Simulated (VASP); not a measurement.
```yaml
crystal:
  lattice:
    - [0.00000, 2.83110, 2.84214]
    - [2.94064, 0.00000, 2.84214]
    - [2.94064, 2.83110, 0.00000]
  atoms:
    - { symbol: Li, position: [0.25000, 0.25000, 0.25000] }
    - { symbol: Li, position: [0.75000, 0.75000, 0.75000] }
    - { symbol: S, position: [0.99299, 0.00701, 0.00701] }
```

The base run (VASP): PBE GGA, plane waves, VASP's PBE PAW potentials (set 64). Numerical set-up: 520 eV cut-off, 6×6×6 Γ-centred mesh, Gaussian smearing of 0.050 eV, potentials Li_sv S.

One setting is varied; ΔE counts from the base run. The base run took about 10 core-seconds. Costs are core time on shared hosts, one run each; read them as rough ratios.

Pressures at a finite cut-off, here 520 eV, hold a Pulay part, which wasn't tested here.

```json
[
 {"setting": "base run", "cost over the base run": "reference", "electronic steps": "13", "ΔE (meV/atom)": "0.0", "pressure (GPa)": "-0.80"},
 {"setting": "KPOINTS 4×4×4 Monkhorst-Pack mesh", "cost over the base run": "within a factor of 2", "electronic steps": "13", "ΔE (meV/atom)": "-0.1", "pressure (GPa)": "-0.80"},
 {"setting": "KPOINTS 7×7×7 Monkhorst-Pack mesh", "cost over the base run": "within a factor of 2", "electronic steps": "13", "ΔE (meV/atom)": "-0.1", "pressure (GPa)": "-0.80"},
 {"setting": "KPOINTS 6×6×6 Monkhorst-Pack mesh", "cost over the base run": "within a factor of 2", "electronic steps": "13", "ΔE (meV/atom)": "-0.1", "pressure (GPa)": "-0.80"},
 {"setting": "KPOINTS 8×8×8 Monkhorst-Pack mesh", "cost over the base run": "?", "electronic steps": "13", "ΔE (meV/atom)": "-0.1", "pressure (GPa)": "-0.80"}
]
```

Problem. Fill in the missing entries.

Solution. 
- KPOINTS 8×8×8 Monkhorst-Pack mesh, cost over the base run: about 4 times

Left out are runs that failed, have no time on record or changed the cell.

The compound is Li2S in the antifluorite structure. The cell was not relaxed at this level, it is distorted from the ideal structure.
